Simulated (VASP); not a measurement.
# CdS (P6_3mc) in VASP: notebook

Runs on CdS. Level: LDA. Tasks: single point.

Everything below comes from runs of VASP 6.6.1. Logs are shortened: lines on timing, memory, paths and dates and some standing lists are left out, and cuts for length are marked.

**1. The cell of the first run**

The structure is hexagonal, space group P6_3mc (No. 186). The conventional cell has a = 4.295 Å, b = 4.295 Å, c = 6.268 Å, α = 90.00°, β = 90.00°, γ = 120.00°. Within 3.3 Å of Cd (site symmetry 3m) lie 4 S at 2.53 to 2.55 Å. S (site symmetry 3m) has 4 Cd at 2.53 to 2.55 Å within 3.3 Å.

**2. Single point, LDA**

Contents of INCAR:

```
SYSTEM = CdS
PREC = Accurate
ENCUT = 520
EDIFF = 1E-6
ISMEAR = 0
SIGMA = 0.01
LREAL = .FALSE.
LASPH = .TRUE.
NELM = 100
ALGO = Normal
ISIF = 2
LWAVE = .FALSE.
LCHARG = .FALSE.
NBANDS = 26
```

Contents of KPOINTS:

```
Automatic mesh
0
G
  6 6 4
  0 0 0
```

Contents of POSCAR:

```
CdS
1.0
    4.2950000000      0.0000000000      0.0000000000
   -2.1475000000      3.7195791093      0.0000000000
    0.0000000000      0.0000000000      6.2676030566
Cd S
2 2
Direct
    0.3333333333      0.6666666667     -0.0129384223
    0.6666666667      0.3333333333      0.4870615777
    0.3333333333      0.6666666667      0.3899384223
    0.6666666667      0.3333333333      0.8899384223
```

Potentials or basis: VASP PAW LDA potentials, release 64 (Cd, S).

Command:

```bash
$ cat potpaw_LDA.64/Cd/POTCAR potpaw_LDA.64/S/POTCAR > POTCAR
$ mpirun -np 1 vasp_std > vasp.out
```

OUTCAR:

```text
SYSTEM = CdS
   PREC = Accurate
   ENCUT = 520
   EDIFF = 1E-6
   ISMEAR = 0
   LREAL = .FALSE.
   LASPH = .TRUE.
   NELM = 100
   ISIF = 2

 ion  position               nearest neighbor table
   1  0.333  0.667  0.987-   3 2.53   4 2.55   4 2.55   4 2.55
   2  0.667  0.333  0.487-   4 2.53   3 2.55   3 2.55   3 2.55
   3  0.333  0.667  0.390-   1 2.53   2 2.55   2 2.55   2 2.55
   4  0.667  0.333  0.890-   2 2.53   1 2.55   1 2.55   1 2.55

  LATTYP: Found a hexagonal cell.
 ALAT       =     4.2950000000
 C/A-ratio  =     1.4592789422

  Lattice vectors:

 A1 = (   4.2950000000,   0.0000000000,   0.0000000000)
 A2 = (  -2.1475000000,   3.7195791093,   0.0000000000)
 A3 = (   0.0000000000,   0.0000000000,   6.2676030566)

Analysis of symmetry for initial positions (statically):
=====================================================================
 Subroutine PRICEL returns:
 Original cell was already a primitive cell.

 Routine SETGRP: Setting up the symmetry group for a
 hexagonal supercell.

 Subroutine GETGRP returns: Found 12 space group operations
 (whereof  6 operations were pure point group operations)
 out of a pool of 24 trial point group operations.

The static configuration has the point symmetry C_3v.
 The point group associated with its full space group is C_6v.

Analysis of symmetry for dynamics (positions and initial velocities):
=====================================================================
 Subroutine PRICEL returns:
 Original cell was already a primitive cell.

 Routine SETGRP: Setting up the symmetry group for a
 hexagonal supercell.

 Subroutine GETGRP returns: Found 12 space group operations
 (whereof  6 operations were pure point group operations)
 out of a pool of 24 trial point group operations.

The dynamic configuration has the point symmetry C_3v.
 The point group associated with its full space group is C_6v.

 Subroutine INISYM returns: Found 12 space group operations
 (whereof  6 operations are pure point group operations),
 and found     1 'primitive' translations

----------------------------------------------------------------------------------------

                                     Primitive cell

  volume of cell :     100.1287

  direct lattice vectors                    reciprocal lattice vectors
     4.295000000  0.000000000  0.000000000     0.232828871  0.134423811  0.000000000
    -2.147500000  3.719579109  0.000000000     0.000000000  0.268847622  0.000000000
     0.000000000  0.000000000  6.267603057     0.000000000  0.000000000  0.159550627
[... 85 lines left out ...]
   LREAL  =      F    real-space projection
   EDIFFG = 0.1E-04   stopping-criterion for IOM
   NSW    =      0    number of steps for IOM
   IBRION =     -1    ionic relax: 0-MD 1-quasi-New 2-CG
   NFREE  =      0    steps in history (QN), initial steepest desc. (CG)
   ISIF   =      2    stress and relaxation
   ISYM   =      2    0-nonsym 1-usesym 2-fastsym
   POTIM  = 0.5000    time-step for ionic-motion
   TEBEG  =    0.0;   TEEND  =   0.0 temperature during run
   PSTRESS=    0.0 pullay stress
   NELECT =      36.0000    total number of electrons
   NUPDOWN=      -1.0000    fix difference up-down
   EMIN   =  10.00;   EMAX   =-10.00  energy-range for DOS
   EFERMI =   0.00;   METHOD = LEGACY
   ISMEAR =     0;   SIGMA  =   0.01  broadening in eV -4-tet -1-fermi 0-gaus
   EFERMI_NEDOS =   21; number of points for ismear=-14 and -15
   IALGO  =     38    algorithm
   IMIX   =      4    mixing-type and parameters
     AMIX     =   0.40;   BMIX     =  1.00
     AMIX_MAG =   1.60;   BMIX_MAG =  1.00
  volume/ion in A,a.u.               =      25.03       168.93
  Fermi-wavevector in a.u.,A,eV,Ry     =   1.164098  2.199826 18.437581  1.355124
  Thomas-Fermi vector in A             =   2.300640
   LORBIT       =      0    0 simple, 1 ext, 2 COOP (PROOUT), +10 PAW based schemes
   GGA     = CA    functional components
   LHFCALC =     F    Hartree Fock is set to
   AEXX    =    0.0000 exact exchange contribution
   IVDW    =     0    specifies the selected vdW correction
   LEPSILON=     F    determine dielectric tensor
   LRPA    =     F    only Hartree local field effects (RPA)
 non-spin polarized calculation
 Gauss-broadening in eV      SIGMA  =   0.01
  energy-cutoff  :      520.00
  volume of cell :      100.13
 maximum number of plane-waves:      2724
 NGX is ok and might be reduce to    32
   NGX = 15   NGY = 15   NGZ = 23

 number of electron      35.9999995 magnetization

 Free energy of the ion-electron system (eV)
  ---------------------------------------------------
  ext. energy  EPLUGINS =         0.00000000
  ---------------------------------------------------
  free energy    TOTEN  =       -14.66496609 eV

  energy without entropy =      -14.66496609  energy(sigma->0) =      -14.66496609

 E-fermi :   1.1340     XC(G=0):  -9.5401

 val. band max:        1.0756174825   @ k =   0.0000   0.0000   0.0000
 cond. band min:       1.9661019022   @ k =   0.0000   0.0000   0.0000
 fundamental gap:      0.8904844196
 Fermi energy:         1.1339586024

 k-point     1 :       0.0000    0.0000    0.0000
  band No.  band energies     occupation
      1     -11.2261      2.00000
      2     -10.7027      2.00000
      3      -6.6569      2.00000
      4      -6.6569      2.00000
      5      -6.5912      2.00000
      6      -6.5897      2.00000
[... 598 lines left out ...]
     25       9.6874      0.00000
     26       9.6874      0.00000

------------------------ aborting loop because EDIFF is reached ----------------------------------------

  FORCE on cell =-STRESS in cart. coord.  units (eV):
  Direction    XX          YY          ZZ          XY          YZ          ZX
  --------------------------------------------------------------------------------------
  -------------------------------------------------------------------------------------
  Total       -2.8014613     -2.8014613      0.2821642      0.0000000     -0.0000000      0.0000000
  in kB      -44.8266995    -44.8266995      4.5149616      0.0000000     -0.0000000      0.0000000
  external PRESSURE =     -28.3794791 kB  Pullay stress =       0.0000000 kB

 VOLUME and BASIS-vectors are now :
 -----------------------------------------------------------------------------
  energy-cutoff  :      520.00
  volume of cell :      100.13
      direct lattice vectors                 reciprocal lattice vectors
     4.295000000  0.000000000  0.000000000     0.232828871  0.134423811  0.000000000
    -2.147500000  3.719579109  0.000000000     0.000000000  0.268847622  0.000000000
     0.000000000  0.000000000  6.267603057     0.000000000  0.000000000  0.159550627

 POSITION                                       TOTAL-FORCE (eV/Angst)
 -----------------------------------------------------------------------------------
     -0.00000      2.47972      6.18651        -0.000000      0.000000     -0.013273
      2.14750      1.23986      3.05271         0.000000     -0.000000     -0.013273
     -0.00000      2.47972      2.44398         0.000000     -0.000000      0.013273
      2.14750      1.23986      5.57778        -0.000000      0.000000      0.013273
 -----------------------------------------------------------------------------------
    total drift:                               -0.000000     -0.000000      0.000866

  FREE ENERGIE OF THE ION-ELECTRON SYSTEM (eV)
  ---------------------------------------------------
  free  energy   TOTEN  =       -14.6649660900 eV

  energy  without entropy=      -14.6649660900  energy(sigma->0) =      -14.66496609
```

OSZICAR:

```text
N       E                     dE             d eps       ncg     rms          rms(c)
DAV:   1     0.251881112153E+03    0.25188E+03   -0.17700E+04  1092   0.128E+03
DAV:   2    -0.139855139313E+01   -0.25328E+03   -0.24462E+03  1178   0.322E+02
DAV:   3    -0.155765983159E+02   -0.14178E+02   -0.14082E+02  1356   0.771E+01
DAV:   4    -0.157235645837E+02   -0.14697E+00   -0.14685E+00  1206   0.747E+00
DAV:   5    -0.157258010593E+02   -0.22365E-02   -0.22363E-02  1328   0.928E-01    0.110E+01
DAV:   6    -0.147163070618E+02    0.10095E+01   -0.17968E+00  1434   0.144E+01    0.863E+00
DAV:   7    -0.146785303766E+02    0.37777E-01   -0.60385E-01  1162   0.426E+00    0.383E+00
DAV:   8    -0.146670779314E+02    0.11452E-01   -0.86124E-02  1162   0.283E+00    0.478E-01
DAV:   9    -0.146650714945E+02    0.20064E-02   -0.14507E-02  1256   0.148E+00    0.131E-01
DAV:  10    -0.146649442687E+02    0.12723E-03   -0.95569E-04  1194   0.310E-01    0.881E-02
DAV:  11    -0.146649587829E+02   -0.14514E-04   -0.10783E-04  1192   0.627E-02    0.887E-02
DAV:  12    -0.146649709655E+02   -0.12183E-04   -0.51272E-05  1156   0.470E-02    0.450E-02
DAV:  13    -0.146649662884E+02    0.46771E-05   -0.21000E-05  1146   0.501E-02    0.186E-02
DAV:  14    -0.146649660900E+02    0.19846E-06   -0.99104E-07   646   0.104E-02
   1 F= -.14664966E+02 E0= -.14664966E+02  d E =-.647204E-19
```

Run time: 40 s. Hardware: 1 thread of Intel Xeon 8259CL, shared host; peak memory 0.2 GiB.

What came out:

```
Free energy            : -14.6650 eV
Pressure               : -2.8 GPa
Largest force          : 0.013 eV/Å
Band gap on the k mesh : 0.89 eV
```

Forces on the atoms (eV/Å):
```
Cd   0.000  0.000 -0.013
Cd   0.000  0.000 -0.013
S    0.000  0.000  0.013
S    0.000  0.000  0.013
```

**3. Single point, LDA**

This run uses another cell than the first one, of 26.89 Å³/atom.

Contents of INCAR:

```
SYSTEM = CdS
  PREC = Accurate
  ENCUT = 520
  EDIFF = 1E-6
  ISMEAR = 0
  SIGMA = 0.01
  LREAL = .False.
  LASPH = .True.
  NELM = 60
  ALGO = Normal
  ISIF = 2
  LWAVE = .False.
  LCHARG = .True.
  GGA = CA
  LELF = .True.
  LVHAR = .True.
  NBANDS = 26
```

Contents of KPOINTS:

```
regular mesh
0
Gamma
  6 6 4
  0 0 0
```

Contents of POSCAR:

```
CdS
1.0
    4.2950000000      0.0000000000      0.0000000000
   -2.1475000000      3.7195791093      0.0000000000
    0.0000000000      0.0000000000      6.7317000000
Cd S
2 2
Direct
    0.3333333333      0.6666666667      0.0000000000
    0.6666666667      0.3333333333      0.5000000000
    0.3333333333      0.6666666667      0.3770000000
    0.6666666667      0.3333333333      0.8770000000
```

Potentials or basis: VASP PAW LDA potentials, release 64 (Cd, S).

Command:

```bash
$ cat potpaw_LDA.64/Cd/POTCAR potpaw_LDA.64/S/POTCAR > POTCAR
$ mpirun -np 1 vasp_std > vasp.out
```

It took 48 s on 1 thread of Intel Xeon 8259CL, shared host; peak memory 0.2 GiB.

The run converged. Its results:

```yaml
Free_energy: -14.5644 eV
Pressure: -5.7 GPa
Largest_force: 0.169 eV/Å
Band_gap_on_the_k_mesh: 0.78 eV
```

Forces in eV/Å, atoms in the order of the input:
```
Cd   0.000  0.000 -0.169
Cd   0.000  0.000 -0.169
S    0.000  0.000  0.169
S    0.000  0.000  0.169
```

Stress tensor (GPa, compression positive):
```
-6.68  0.00  0.00
 0.00 -6.68  0.00
 0.00  0.00 -3.77
```

Levels at points of the mesh, in eV from the valence-band top:
| k point | band 14 | band 15 | band 16 | band 17 | band 18 | band 19 | band 20 | band 21 | band 22 | band 23 |
| --- | --- | --- | --- | --- | --- | --- | --- | --- | --- | --- |
| (0.00, 0.00, 0.00) | -0.78 | -0.78 | -0.03 | -0.03 | 0.00 | 0.78 | 2.29 | 6.14 | 6.14 | 6.95 |
| (0.50, 0.00, 0.00) | -3.24 | -2.42 | -1.75 | -1.17 | -0.64 | 3.38 | 3.51 | 5.04 | 6.07 | 6.76 |
| (0.00, 0.00, 0.50) | -2.33 | -0.42 | -0.42 | -0.42 | -0.42 | 2.44 | 2.44 | 6.00 | 6.00 | 6.49 |
| (0.50, 0.00, 0.50) | -3.86 | -1.23 | -1.23 | -1.12 | -1.12 | 3.24 | 3.24 | 5.18 | 5.18 | 7.43 |

Caveat: the cell stands under tension; semilocal functionals underestimate gaps, and a narrow one can read as zero.
